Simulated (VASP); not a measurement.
Calculation: modified Becke-Johnson potential (mBJ), VASP's PBE PAW potentials (set 64) (plane waves; VASP 6.6.1).

VASP input:

File KPOINTS_OPT:
```
k-points along high-symmetry lines
7
Line-mode
Reciprocal
  0.000000   0.000000   0.000000 ! GAMMA
  0.500000   0.000000   0.000000 ! M

  0.500000   0.000000   0.000000 ! M
  0.333333   0.333333   0.000000 ! K

  0.333333   0.333333   0.000000 ! K
  0.000000   0.000000   0.000000 ! GAMMA

  0.000000   0.000000   0.000000 ! GAMMA
  0.000000   0.000000   0.500000 ! A

  0.000000   0.000000   0.500000 ! A
  0.500000   0.000000   0.500000 ! L

  0.500000   0.000000   0.500000 ! L
  0.333333   0.333333   0.500000 ! H

  0.333333   0.333333   0.500000 ! H
  0.000000   0.000000   0.500000 ! A

  0.500000   0.000000   0.500000 ! L
  0.500000   0.000000   0.000000 ! M

  0.333333   0.333333   0.500000 ! H
  0.333333   0.333333   0.000000 ! K
```

### POSCAR
```
MoSe2
1
    3.3172456146    -0.0000000000     0.0000000000
   -1.6586228072     2.8728186465     0.0000000000
    0.0000000000    -0.0000000000    23.4166235857
Mo Se
2 4
Direct
  0.6666670000   0.3333330000   0.1505737373
  0.3333330000   0.6666670000   0.8494262627
  0.3333330000   0.6666670000   0.2219528857
  0.6666670000   0.3333330000   0.7780471143
  0.6666670000   0.3333330000   0.9208074048
  0.3333330000   0.6666670000   0.0791925952
```

KPOINTS:
```
Regular mesh
0
G
6 6 1
```

### INCAR
```
SYSTEM = MoSe2
PREC = Accurate
ENCUT = 400
EDIFF = 1E-6
NELM = 200
ALGO = Normal
LREAL = .FALSE.
LASPH = .TRUE.
ISMEAR = 0
SIGMA = 0.05
METAGGA = MBJ
LMIXTAU = .TRUE.
LMAXMIX = 4
LWAVE = .FALSE.
LCHARG = .FALSE.
ISIF = 0
```

POTCAR, in this order: Mo_sv Se (PBE.64 set). Program: vasp_std. Read from the step before: WAVECAR.

Output

OSZICAR:
```
...
DAV: 121     0.884066089937E+03    0.15747E+00   -0.10070E-02   549   0.707E-01    0.873E-01
DAV: 122     0.884434973054E+03    0.36888E+00   -0.50388E-01   469   0.105E+00    0.285E-01
DAV: 123     0.884581523748E+03    0.14655E+00   -0.21458E-01   464   0.762E-01    0.322E-01
DAV: 124     0.884610114871E+03    0.28591E-01   -0.17199E-01   499   0.304E-01    0.286E-01
DAV: 125     0.878356509960E+03   -0.62536E+01   -0.62980E+01   434   0.493E+01    0.582E+01
DAV: 126     0.869992328388E+03   -0.83642E+01   -0.50987E+01   503   0.492E+01    0.373E+01
DAV: 127     0.877599257572E+03    0.76069E+01   -0.59038E+00   557   0.141E+01    0.216E+01
DAV: 128     0.880221208235E+03    0.26220E+01   -0.18014E+00   489   0.618E+00    0.110E+01
DAV: 129     0.882333301550E+03    0.21121E+01   -0.33272E-01   448   0.322E+00    0.585E+00
DAV: 130     0.883426177959E+03    0.10929E+01   -0.12747E-01   464   0.192E+00    0.326E+00
DAV: 131     0.884029387890E+03    0.60321E+00   -0.50064E-02   500   0.124E+00    0.192E+00
DAV: 132     0.884320860623E+03    0.29147E+00   -0.47265E-02   449   0.120E+00    0.113E+00
DAV: 133     0.884535042833E+03    0.21418E+00   -0.11872E-02   609   0.620E-01    0.715E-01
DAV: 134     0.884764275962E+03    0.22923E+00   -0.99125E-03   594   0.633E-01    0.317E-01
DAV: 135     0.884732967094E+03   -0.31309E-01   -0.62843E-02   470   0.532E-01    0.254E-01
DAV: 136     0.884847656433E+03    0.11469E+00   -0.47816E-03   485   0.390E-01    0.108E-01
DAV: 137     0.879764615209E+03   -0.50830E+01   -0.50213E+01   441   0.441E+01    0.532E+01
DAV: 138     0.871441285946E+03   -0.83233E+01   -0.40713E+01   588   0.480E+01    0.338E+01
DAV: 139     0.879376768764E+03    0.79355E+01   -0.24141E+00   448   0.917E+00    0.149E+01
DAV: 140     0.882947922812E+03    0.35712E+01   -0.14726E+00   588   0.782E+00    0.659E+00
DAV: 141     0.883669569037E+03    0.72165E+00   -0.23622E-01   464   0.289E+00    0.351E+00
DAV: 142     0.884061186390E+03    0.39162E+00   -0.80953E-01   463   0.165E+00    0.194E+00
DAV: 143     0.884379582765E+03    0.31840E+00   -0.28547E-01   674   0.841E-01    0.123E+00
DAV: 144     0.884552273872E+03    0.17269E+00   -0.22538E-02   486   0.107E+00    0.879E-01
DAV: 145     0.884760694297E+03    0.20842E+00   -0.13333E-02   485   0.693E-01    0.451E-01
DAV: 146     0.884857118381E+03    0.96424E-01   -0.62847E-02   464   0.899E-01    0.219E-01
DAV: 147     0.884835573658E+03   -0.21545E-01   -0.33115E-01   612   0.561E-01    0.842E-01
DAV: 148     0.884924605225E+03    0.89032E-01   -0.41634E+00   494   0.194E+00    0.527E-02
DAV: 149     0.884995849612E+03    0.71244E-01   -0.15937E-02   487   0.776E-01    0.583E-02
DAV: 150     0.884999785870E+03    0.39363E-02   -0.71087E-03   479   0.504E-01    0.445E-02
DAV: 151     0.884988856728E+03   -0.10929E-01   -0.47455E-03   456   0.314E-01    0.425E-02
DAV: 152     0.879360001107E+03   -0.56289E+01   -0.55214E+01   434   0.462E+01    0.553E+01
DAV: 153     0.869579111096E+03   -0.97809E+01   -0.43283E+01   581   0.456E+01    0.403E+01
DAV: 154     0.879822048023E+03    0.10243E+02   -0.32307E+00   563   0.111E+01    0.145E+01
DAV: 155     0.883515534742E+03    0.36935E+01   -0.87523E-01   747   0.667E+00    0.310E+00
DAV: 156     0.884361987097E+03    0.84645E+00   -0.33058E-01   488   0.340E+00    0.910E-01
DAV: 157     0.884457510455E+03    0.95523E-01   -0.18522E-01   498   0.312E+00    0.528E-01
DAV: 158     0.884639260541E+03    0.18175E+00   -0.35349E-02   581   0.114E+00    0.216E-01
DAV: 159     0.884672352925E+03    0.33092E-01   -0.21877E-02   496   0.920E-01    0.267E-01
DAV: 160     0.884816808263E+03    0.14446E+00   -0.20416E-02   464   0.826E-01    0.157E-01
DAV: 161     0.884868412625E+03    0.51604E-01   -0.77014E-03   449   0.497E-01    0.161E-01
DAV: 162     0.884916986823E+03    0.48574E-01   -0.42701E-03   448   0.377E-01    0.160E-01
DAV: 163     0.884980400554E+03    0.63414E-01   -0.59459E-03   480   0.570E-01    0.894E-02
DAV: 164     0.885003889257E+03    0.23489E-01   -0.11750E-02   540   0.669E-01    0.621E-02
DAV: 165     0.885023417729E+03    0.19528E-01   -0.25903E-03   525   0.311E-01    0.408E-02
DAV: 166     0.885033591772E+03    0.10174E-01   -0.64743E-03   486   0.749E-01    0.385E-02
DAV: 167     0.884994691641E+03   -0.38900E-01   -0.36934E-03   525   0.376E-01    0.684E-02
DAV: 168     0.884995930742E+03    0.12391E-02   -0.57303E-04   484   0.182E-01    0.451E-02
DAV: 169     0.885001184229E+03    0.52535E-02   -0.55402E-04   601   0.244E-01    0.414E-02
DAV: 170     0.885001851163E+03    0.66693E-03   -0.58943E-04   485   0.255E-01    0.423E-02
DAV: 171     0.885001301687E+03   -0.54948E-03   -0.39155E-04   555   0.192E-01    0.416E-02
DAV: 172     0.885005162898E+03    0.38612E-02   -0.13923E-03   502   0.406E-01    0.389E-02
DAV: 173     0.885009544709E+03    0.43818E-02   -0.24879E-04   594   0.160E-01    0.367E-02
DAV: 174     0.885013685480E+03    0.41408E-02   -0.27323E-04   462   0.190E-01    0.366E-02
DAV: 175     0.885016107977E+03    0.24225E-02   -0.17608E-04   503   0.123E-01    0.373E-02
DAV: 176     0.885016291893E+03    0.18392E-03   -0.14585E-04   492   0.116E-01    0.371E-02
DAV: 177     0.885016088564E+03   -0.20333E-03   -0.38911E-05   565   0.635E-02    0.370E-02
DAV: 178     0.885015731171E+03   -0.35739E-03   -0.31457E-05   464   0.610E-02    0.370E-02
DAV: 179     0.885016687857E+03    0.95669E-03   -0.57529E-05   450   0.789E-02    0.371E-02
DAV: 180     0.885017114394E+03    0.42654E-03   -0.10471E-04   450   0.109E-01    0.374E-02
DAV: 181     0.885017081295E+03   -0.33099E-04   -0.49187E-05   482   0.721E-02    0.375E-02
DAV: 182     0.885015991079E+03   -0.10902E-02   -0.25842E-05   522   0.574E-02    0.371E-02
DAV: 183     0.885015998642E+03    0.75627E-05   -0.46833E-06   486   0.246E-02    0.371E-02
DAV: 184     0.885015985059E+03   -0.13584E-04   -0.22370E-05   507   0.530E-02    0.371E-02
DAV: 185     0.885015878704E+03   -0.10635E-03   -0.32100E-05   458   0.598E-02    0.371E-02
DAV: 186     0.885015163281E+03   -0.71542E-03   -0.27217E-04   437   0.175E-01    0.371E-02
DAV: 187     0.885011075223E+03   -0.40881E-02   -0.23094E-04   460   0.139E-01    0.370E-02
DAV: 188     0.885009220219E+03   -0.18550E-02   -0.61392E-05   451   0.754E-02    0.370E-02
DAV: 189     0.885009713078E+03    0.49286E-03   -0.25449E-05   451   0.514E-02    0.369E-02
DAV: 190     0.885009804879E+03    0.91801E-04   -0.84557E-06   458   0.309E-02    0.369E-02
DAV: 191     0.885008141431E+03   -0.16634E-02   -0.17603E-04   532   0.155E-01    0.370E-02
DAV: 192     0.884580950433E+03   -0.42719E+00   -0.24362E-01   513   0.457E+00    0.645E-01
DAV: 193     0.884645916748E+03    0.64966E-01   -0.61161E-02   497   0.179E+00    0.478E-01
DAV: 194     0.884709064234E+03    0.63147E-01   -0.44544E-02   465   0.154E+00    0.368E-01
DAV: 195     0.884789417938E+03    0.80354E-01   -0.24642E-02   537   0.119E+00    0.235E-01
DAV: 196     0.884779867019E+03   -0.95509E-02   -0.52406E-02   473   0.212E+00    0.190E-01
DAV: 197     0.884828213394E+03    0.48346E-01   -0.58007E-02   474   0.208E+00    0.157E-01
DAV: 198     0.884835748509E+03    0.75351E-02   -0.66120E-03   490   0.743E-01    0.163E-01
DAV: 199     0.884848490466E+03    0.12742E-01   -0.88779E-03   442   0.917E-01    0.160E-01
DAV: 200     0.884889006527E+03    0.40516E-01   -0.10104E-02   490   0.892E-01
   1 F= 0.88488901E+03 E0= 0.88488901E+03  d E =-.890870E-26
       N       E                     dE             ncg
       N       E                     dE             ncg
       N       E                     dE             ncg
       N       E                     dE             ncg
       N       E                     dE             ncg
       N       E                     dE             ncg
       N       E                     dE             ncg
       N       E                     dE             ncg
       N       E                     dE             ncg
```

**OUTCAR**
```
------------------------ aborting loop EDIFF was not reached (unconverged)  ----------------------------
  volume of cell :      223.16
      direct lattice vectors                 reciprocal lattice vectors
     3.317245615  0.000000000  0.000000000     0.301454917  0.174045097  0.000000000
    -1.658622807  2.872818646  0.000000000     0.000000000  0.348090194  0.000000000
     0.000000000  0.000000000 23.416623586     0.000000000  0.000000000  0.042704705
  FREE ENERGIE OF THE ION-ELECTRON SYSTEM (eV)
  ---------------------------------------------------
  free  energy   TOTEN  =       884.8890065273 eV

  energy  without entropy=      884.8890065273  energy(sigma->0) =      884.88900653

     CMBJ =    1.0000

     CMBJA=   -0.0120

     CMBJB=    1.0230

     CMBJE=    0.5000

    CMBJ =    2.0000
```
(Selected blocks of OUTCAR.)

### stdout
```
...
DAV: 200     0.884889006527E+03    0.40516E-01   -0.10104E-02   490   0.892E-01

 -----------------------------------------------------------------------------
|                                                                             |
|           W    W    AA    RRRRR   N    N  II  N    N   GGGG   !!!           |
|           W    W   A  A   R    R  NN   N  II  NN   N  G    G  !!!           |
|           W    W  A    A  R    R  N N  N  II  N N  N  G       !!!           |
|           W WW W  AAAAAA  RRRRR   N  N N  II  N  N N  G  GGG   !            |
|           WW  WW  A    A  R   R   N   NN  II  N   NN  G    G                |
|           W    W  A    A  R    R  N    N  II  N    N   GGGG   !!!           |
|                                                                             |
|     The electronic self-consistency was not achieved in the given           |
|     number of steps (NELM). The forces and other quantities evaluated       |
|     might not be reliable so examine the results carefully. If you find     |
|     spurious results, we suggest increasing NELM, if you were close to      |
|     convergence or switching to a different ALGO or adjusting the           |
|     density mixing parameters otherwise.                                    |
|                                                                             |
 -----------------------------------------------------------------------------

   1 F= 0.88488901E+03 E0= 0.88488901E+03  d E =-.890870E-26
 Start KPOINTS_OPT (optional k-point list driver)
k-point batch [1-7\63]
       N       E                     dE             ncg
k-point batch [8-14\63]
       N       E                     dE             ncg
k-point batch [15-21\63]
       N       E                     dE             ncg
k-point batch [22-28\63]
       N       E                     dE             ncg
k-point batch [29-35\63]
       N       E                     dE             ncg
k-point batch [36-42\63]
       N       E                     dE             ncg
k-point batch [43-49\63]
       N       E                     dE             ncg
k-point batch [50-56\63]
       N       E                     dE             ncg
k-point batch [57-63\63]
       N       E                     dE             ncg
```

The run did not converge; its last values are not results.

mBJ is a potential without an energy functional, so its total energy would mean nothing even if converged. Its parameter c (CMBJ) comes from an average over the whole cell, vacuum included, so this form of mBJ is not suited to a sheet with wide vacuum. Here c stood at 2.0000 when the run stopped.

The cell is a sheet with vacuum, built from a database entry that may be metastable or hypothetical. The cell's shape comes from a PBE relaxation.
